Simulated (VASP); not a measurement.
OSZICAR of a VASP run on TaS2 (relaxed from the CdI2 structure, space group P-3m1):

### OSZICAR
```
       N       E                     dE             d eps       ncg     rms          rms(c)
DAV:   1     0.124485747437E+03    0.12449E+03   -0.10229E+04  1354   0.110E+03
DAV:   2    -0.187393500457E+02   -0.14323E+03   -0.14153E+03  1619   0.276E+02
DAV:   3    -0.247863285315E+02   -0.60470E+01   -0.60012E+01  1815   0.564E+01
DAV:   4    -0.248658687930E+02   -0.79540E-01   -0.79486E-01  1686   0.704E+00
DAV:   5    -0.248678456887E+02   -0.19769E-02   -0.19767E-02  1876   0.101E+00    0.190E+01
DAV:   6    -0.232770674650E+02    0.15908E+01   -0.82188E+00  1521   0.184E+01    0.105E+01
DAV:   7    -0.231694643818E+02    0.10760E+00   -0.71501E-01  1542   0.536E+00    0.429E+00
DAV:   8    -0.231590308737E+02    0.10434E-01   -0.12364E-01  1724   0.246E+00    0.761E-01
DAV:   9    -0.231576608642E+02    0.13700E-02   -0.88752E-03  1641   0.700E-01    0.428E-01
DAV:  10    -0.231576217240E+02    0.39140E-04   -0.24709E-03  1710   0.337E-01    0.120E-01
DAV:  11    -0.231576660853E+02   -0.44361E-04   -0.14039E-04  1794   0.851E-02    0.392E-02
DAV:  12    -0.231577112457E+02   -0.45160E-04   -0.58019E-05  1556   0.570E-02    0.348E-02
DAV:  13    -0.231577139232E+02   -0.26775E-05   -0.58972E-06  1793   0.183E-02    0.442E-03
DAV:  14    -0.231577145335E+02   -0.61026E-06   -0.11561E-06  1293   0.798E-03
   1 F= -.23157715E+02 E0= -.23158025E+02  d E =-.231577E+02
       N       E                     dE             d eps       ncg     rms          rms(c)
DAV:   1    -0.231698997866E+02   -0.12186E-01   -0.41160E-01  1304   0.505E+00    0.462E-01
DAV:   2    -0.231620064450E+02    0.78933E-02   -0.46589E-02  1720   0.124E+00    0.343E-01
DAV:   3    -0.231610625048E+02    0.94394E-03   -0.41155E-03  1632   0.453E-01    0.140E-01
DAV:   4    -0.231606298949E+02    0.43261E-03   -0.89081E-04  1696   0.184E-01    0.655E-02
DAV:   5    -0.231605778249E+02    0.52070E-04   -0.17493E-04  1722   0.800E-02    0.284E-02
DAV:   6    -0.231605815191E+02   -0.36941E-05   -0.16574E-05  1535   0.302E-02    0.112E-02
DAV:   7    -0.231605834466E+02   -0.19276E-05   -0.56091E-06  1472   0.150E-02    0.435E-03
DAV:   8    -0.231605837386E+02   -0.29196E-06   -0.43144E-07   855   0.493E-03
   2 F= -.23160584E+02 E0= -.23160829E+02  d E =-.286921E-02
       N       E                     dE             d eps       ncg     rms          rms(c)
DAV:   1    -0.231606090302E+02   -0.25584E-04   -0.85865E-04  1325   0.231E-01    0.210E-02
DAV:   2    -0.231605929954E+02    0.16035E-04   -0.94384E-05  1748   0.559E-02    0.154E-02
DAV:   3    -0.231605910261E+02    0.19693E-05   -0.84059E-06  1584   0.205E-02    0.635E-03
DAV:   4    -0.231605901404E+02    0.88572E-06   -0.15935E-06   841   0.831E-03
   3 F= -.23160590E+02 E0= -.23160839E+02  d E =-.287561E-02
       N       E                     dE             d eps       ncg     rms          rms(c)
DAV:   1    -0.231684181182E+02   -0.78271E-02   -0.30041E-01  1325   0.538E+00    0.882E-01
DAV:   2    -0.231621902821E+02    0.62278E-02   -0.12725E-02  1395   0.993E-01    0.325E-01
DAV:   3    -0.231603898773E+02    0.18004E-02   -0.49631E-03  1619   0.568E-01    0.909E-02
DAV:   4    -0.231603559210E+02    0.33956E-04   -0.18068E-04  1776   0.118E-01    0.608E-02
DAV:   5    -0.231603581897E+02   -0.22687E-05   -0.52217E-05  1563   0.494E-02    0.270E-02
DAV:   6    -0.231603607532E+02   -0.25635E-05   -0.11414E-05  1698   0.236E-02    0.695E-03
DAV:   7    -0.231603603980E+02    0.35516E-06   -0.13705E-06   813   0.834E-03
   4 F= -.23160360E+02 E0= -.23160582E+02  d E =0.229742E-03
       N       E                     dE             d eps       ncg     rms          rms(c)
DAV:   1    -0.231634781760E+02   -0.31174E-02   -0.92210E-02  1325   0.299E+00    0.484E-01
DAV:   2    -0.231615830151E+02    0.18952E-02   -0.38639E-03  1395   0.549E-01    0.179E-01
DAV:   3    -0.231610293326E+02    0.55368E-03   -0.15283E-03  1612   0.314E-01    0.489E-02
DAV:   4    -0.231610122102E+02    0.17122E-04   -0.56290E-05  1769   0.659E-02    0.320E-02
DAV:   5    -0.231610057597E+02    0.64505E-05   -0.15129E-05  1584   0.261E-02    0.156E-02
DAV:   6    -0.231610041167E+02    0.16430E-05   -0.33222E-06  1165   0.132E-02    0.349E-03
DAV:   7    -0.231610040044E+02    0.11224E-06   -0.43210E-07   722   0.540E-03
   5 F= -.23161004E+02 E0= -.23161241E+02  d E =-.413864E-03
```

Question: Which electronic solver shows in the log?

Answer: It is blocked Davidson (ALGO = Normal, or the opening steps of other solvers). The INCAR had ALGO = Normal.

Question: Can the final energy be trusted as converged?

Answer: Self-consistency was reached. It stopped with EDIFF = 1E-6, NELM = 100, NSW = 60 and EDIFFG = -0.02 after 5 ionic steps (PBE GGA, plane waves, VASP's PBE PAW potentials (set 64)). Without a dispersion term in the relaxation, distances and binding between the weakly bound layers, chains or molecules are unreliable, and so is what depends on them.

The structure was generated: TaS2 was put into the CdI2 type (P-3m1), which need not be its known phase. This run relaxes it. Symmetry was kept, so distortions that lower it aren't found. The start is the result of an earlier pass. The electron count is odd and the run is not spin-polarised, which forces a metal.
